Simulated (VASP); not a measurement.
All values below come from PBEsol GGA, VASP's PBE PAW potentials (set 64) (plane waves; VASP).

A VASP calculation is set up with these files.

POSCAR:
```
Co2N
1
    4.2224390177    -0.0000000000     0.0000000000
   -0.0000000000     4.4825550180     0.0000000000
    0.0000000000     0.0000000000     2.7938677454
Co N
4 2
Direct
  0.7317078999   0.8262691774   0.5000000000
  0.2682921001   0.1737308226   0.5000000000
  0.2317078999   0.6737308226   1.0000000000
  0.7682921001   0.3262691774   0.0000000000
  0.0000000000   0.5000000000   0.5000000000
  0.5000000000   1.0000000000   0.0000000000
```

File KPOINTS:
```
Automatic mesh
0
Gamma
8 8 12
0 0 0
```

### INCAR
```
SYSTEM = Co2N
PREC = Accurate; ENCUT = 520; LREAL = .FALSE.
LASPH = .TRUE.
EDIFF = 1E-7; NELM = 100; ALGO = Normal
LMAXMIX = 4
ISMEAR = -5
GGA = PS
ISIF = 2
LWAVE = .FALSE.; LCHARG = .TRUE.; LORBIT = 11
NEDOS = 601
LEFG = .TRUE.
```

POTCAR, in this order: Co N (PBE.64 set). Program: vasp_std.

Output

**OSZICAR**
```
       N       E                     dE             d eps       ncg     rms          rms(c)
DAV:   1     0.383470065419E+03    0.38347E+03   -0.21600E+04  9458   0.227E+03
DAV:   2     0.199945287651E+01   -0.38147E+03   -0.37185E+03  9456   0.454E+02
DAV:   3    -0.527411993195E+02   -0.54741E+02   -0.52502E+02 12303   0.187E+02
DAV:   4    -0.566311097496E+02   -0.38899E+01   -0.37853E+01 13939   0.475E+01
DAV:   5    -0.567088502166E+02   -0.77740E-01   -0.77280E-01 12748   0.729E+00    0.354E+01
DAV:   6    -0.539784167489E+02    0.27304E+01   -0.13921E+02 13647   0.137E+02    0.203E+01
DAV:   7    -0.486539391947E+02    0.53245E+01   -0.38734E+01 11996   0.850E+01    0.112E+01
DAV:   8    -0.486905266956E+02   -0.36588E-01   -0.35849E+00 12574   0.157E+01    0.247E+00
DAV:   9    -0.486134434149E+02    0.77083E-01   -0.22369E-01 15327   0.430E+00    0.866E-01
DAV:  10    -0.486068330125E+02    0.66104E-02   -0.74734E-02 14058   0.180E+00    0.283E-01
DAV:  11    -0.486069968760E+02   -0.16386E-03   -0.36994E-03 11533   0.636E-01    0.770E-02
DAV:  12    -0.486069980688E+02   -0.11928E-05   -0.19469E-04 13908   0.176E-01    0.262E-02
DAV:  13    -0.486069899943E+02    0.80745E-05   -0.26130E-05 13995   0.459E-02    0.897E-03
DAV:  14    -0.486069901498E+02   -0.15553E-06   -0.19878E-06 12686   0.133E-02    0.595E-03
DAV:  15    -0.486069902023E+02   -0.52439E-07   -0.10698E-06  9845   0.727E-03    0.683E-04
DAV:  16    -0.486069901586E+02    0.43674E-07   -0.95009E-08  5993   0.327E-03
   1 F= -.48606990E+02 E0= -.48606990E+02  d E =0.000000E+00
```

File OUTCAR:
```
------------------------ aborting loop because EDIFF is reached ----------------------------------------
  FORCE on cell =-STRESS in cart. coord.  units (eV):
  Direction    XX          YY          ZZ          XY          YZ          ZX
  --------------------------------------------------------------------------------------
  Total       -0.0687545      0.0312064      0.0103451     -0.0000000      0.0000000      0.0000000
  in kB       -2.0831331      0.9454948      0.3134363     -0.0000000      0.0000000      0.0000000
  external PRESSURE =      -0.2747340 kB  Pullay stress =       0.0000000 kB
  volume of cell :       52.88
      direct lattice vectors                 reciprocal lattice vectors
     4.222439018  0.000000000  0.000000000     0.236829945  0.000000000  0.000000000
     0.000000000  4.482555018  0.000000000     0.000000000  0.223087055  0.000000000
     0.000000000  0.000000000  2.793867745     0.000000000  0.000000000  0.357926749
  FREE ENERGIE OF THE ION-ELECTRON SYSTEM (eV)
  ---------------------------------------------------
  free  energy   TOTEN  =       -48.6069901586 eV

  energy  without entropy=      -48.6069901586  energy(sigma->0) =      -48.60699016

 total charge

# of ion       s       p       d       tot
------------------------------------------
    1        0.422   0.633   7.539   8.593
    2        0.422   0.633   7.539   8.593
    3        0.422   0.633   7.539   8.593
    4        0.422   0.633   7.539   8.593
    5        1.238   2.484   0.000   3.722
    6        1.238   2.484   0.000   3.722
--------------------------------------------------
tot          4.163   7.500  30.156  41.818
```
(Selected blocks of OUTCAR.)

For a metal the tetrahedron method with Blöchl corrections gives inexact stress and forces.

The structure comes from a computed database's Co2N entry (Pnnm); how it stands against other phases isn't given here. It was relaxed first. The run is not spin-polarised, so no magnetic state was tried.
